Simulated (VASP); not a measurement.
Output of a VASP run:

**OSZICAR**
```
...
DAV:   7    -0.137248156128E+02   -0.68061E-05   -0.42218E-05   929   0.903E-02
   2 F= -.13724816E+02 E0= -.13724558E+02  d E =-.358595E-01
       N       E                     dE             d eps       ncg     rms          rms(c)
DAV:   1    -0.135178059726E+02    0.20700E+00   -0.63058E+01  1094   0.423E+01    0.768E-01
DAV:   2    -0.137675353588E+02   -0.24973E+00   -0.25594E+00  1482   0.126E+01    0.335E-01
DAV:   3    -0.137676131275E+02   -0.77769E-04   -0.22075E-02  1522   0.215E+00    0.230E-01
DAV:   4    -0.137671298468E+02    0.48328E-03   -0.22988E-03  1265   0.529E-01    0.146E-01
DAV:   5    -0.137670762571E+02    0.53590E-04   -0.32155E-04  1246   0.212E-01    0.964E-02
DAV:   6    -0.137670639194E+02    0.12338E-04   -0.34288E-04  1189   0.419E-01    0.133E-02
DAV:   7    -0.137670862018E+02   -0.22282E-04   -0.17469E-04  1048   0.155E-01    0.110E-02
DAV:   8    -0.137670930508E+02   -0.68490E-05   -0.24367E-05   655   0.627E-02
   3 F= -.13767093E+02 E0= -.13766927E+02  d E =-.781369E-01
       N       E                     dE             d eps       ncg     rms          rms(c)
DAV:   1    -0.137430813947E+02    0.24005E-01   -0.92397E+00  1077   0.153E+01    0.334E-01
DAV:   2    -0.137717936501E+02   -0.28712E-01   -0.30725E-01  1483   0.560E+00    0.162E-01
DAV:   3    -0.137714835515E+02    0.31010E-03   -0.34117E-03  1397   0.110E+00    0.105E-01
DAV:   4    -0.137713092805E+02    0.17427E-03   -0.56789E-04  1161   0.274E-01    0.623E-02
DAV:   5    -0.137712697037E+02    0.39577E-04   -0.13262E-04  1230   0.150E-01    0.330E-02
DAV:   6    -0.137712749361E+02   -0.52324E-05   -0.11217E-04  1135   0.211E-01    0.454E-03
DAV:   7    -0.137712797226E+02   -0.47865E-05   -0.37116E-05   942   0.109E-01
   4 F= -.13771280E+02 E0= -.13771304E+02  d E =-.823236E-01
       N       E                     dE             d eps       ncg     rms          rms(c)
DAV:   1    -0.137709232186E+02    0.35172E-03   -0.28895E-01  1080   0.266E+00    0.338E-02
DAV:   2    -0.137713918981E+02   -0.46868E-03   -0.48659E-03  1482   0.592E-01    0.116E-02
DAV:   3    -0.137713951785E+02   -0.32804E-05   -0.46724E-05  1042   0.578E-02    0.734E-03
DAV:   4    -0.137713970234E+02   -0.18449E-05   -0.60193E-06   615   0.297E-02
   5 F= -.13771397E+02 E0= -.13771529E+02  d E =-.824409E-01
       N       E                     dE             d eps       ncg     rms          rms(c)
DAV:   1    -0.137714464690E+02   -0.51290E-04   -0.27596E-01  1124   0.260E+00    0.281E-02
DAV:   2    -0.137718708810E+02   -0.42441E-03   -0.43729E-03  1378   0.561E-01    0.135E-02
DAV:   3    -0.137718744574E+02   -0.35764E-05   -0.51219E-05  1129   0.524E-02    0.926E-03
DAV:   4    -0.137718755009E+02   -0.10435E-05   -0.43637E-06   586   0.316E-02
   6 F= -.13771876E+02 E0= -.13772003E+02  d E =-.478477E-03
       N       E                     dE             d eps       ncg     rms          rms(c)
DAV:   1    -0.137678517187E+02    0.40227E-02   -0.24720E+00  1124   0.782E+00    0.136E-01
DAV:   2    -0.137731656324E+02   -0.53139E-02   -0.57871E-02  1393   0.244E+00    0.758E-02
DAV:   3    -0.137731151812E+02    0.50451E-04   -0.62749E-04  1547   0.377E-01    0.514E-02
DAV:   4    -0.137730883338E+02    0.26847E-04   -0.11873E-04  1062   0.132E-01    0.302E-02
DAV:   5    -0.137730842260E+02    0.41078E-05   -0.16308E-05   603   0.582E-02
   7 F= -.13773084E+02 E0= -.13773196E+02  d E =-.168720E-02
```

**OUTCAR**
```
------------------------ aborting loop because EDIFF is reached ----------------------------------------
  FORCE on cell =-STRESS in cart. coord.  units (eV):
  Direction    XX          YY          ZZ          XY          YZ          ZX
  --------------------------------------------------------------------------------------
  Total       -1.2604792     -1.2604792      0.3089046      0.0000000      0.0000000     -0.0000000
  in kB       -6.3125226     -6.3125226      1.5470049      0.0000000      0.0000000     -0.0000000
  external PRESSURE =      -3.6926801 kB  Pullay stress =       0.0000000 kB
  volume of cell :      319.92
      direct lattice vectors                 reciprocal lattice vectors
     3.556133642  0.000000000  0.000000000     0.281204280  0.000000000  0.000000000
     0.000000000  3.556133642  0.000000000     0.000000000  0.281204280  0.000000000
     0.000000000  0.000000000 25.298056952     0.000000000  0.000000000  0.039528728
 POSITION                                       TOTAL-FORCE (eV/Angst)
 -----------------------------------------------------------------------------------
      0.00000      1.77807      8.92024         0.000000      0.000000     -0.022197
      1.77807      0.00000     11.26968         0.000000      0.000000     -0.028430
      0.00000      1.77807     14.02837         0.000000      0.000000      0.028430
      1.77807      0.00000     16.37782        -0.000000      0.000000      0.022197
 -----------------------------------------------------------------------------------
    total drift:                                0.000000      0.000000      0.000000
  FREE ENERGIE OF THE ION-ELECTRON SYSTEM (eV)
  ---------------------------------------------------
  free  energy   TOTEN  =       -13.7730842260 eV

  energy  without entropy=      -13.7734209214  energy(sigma->0) =      -13.77319646

 reached required accuracy - stopping structural energy minimisation
```
(Selected blocks of OUTCAR.)

**POSCAR**
```
Pb(100) slab
1
    3.5561336420    -0.0000000000    -0.0000000000
   -0.0000000000     3.5561336420     0.0000000000
    0.0000000000     0.0000000000    25.2980569524
Pb
4
Direct
  0.0000000000   0.5000000000   0.3509040000
  0.5000000000   0.0000000000   0.4503010000
  0.0000000000   0.5000000000   0.5496990000
  0.5000000000   0.0000000000   0.6490960000
```

### Question
Reconstruct the remaining input files.

### Answer
Several could match; the one computed here: the input of the run itself, PBE GGA, plane waves, VASP's PBE PAW potentials (set 64).

**INCAR**
```
ALGO = Normal
DIPOL = 0.5 0.5 0.5
EDIFF = 1E-5
EDIFFG = -0.03
ENCUT = 400
GGA = PE
IBRION = 2
IDIPOL = 3
ISIF = 2
ISMEAR = 1
LASPH = .TRUE.
LCHARG = .FALSE.
LDIPOL = .TRUE.
LMAXMIX = 4
LREAL = .FALSE.
LWAVE = .TRUE.
NELM = 100
NELMIN = 4
NSW = 50
PREC = Normal
SIGMA = 0.1
SYSTEM = Pb(100) slab
```

File KPOINTS:
```
K-points
0
gamma
  8 8 1
0 0 0
```

POTCAR, in this order: Pb_d (PBE.64 set). Program: vasp_std.

The cell is a thin slab with vacuum, built from Pb (fcc): (100) face.
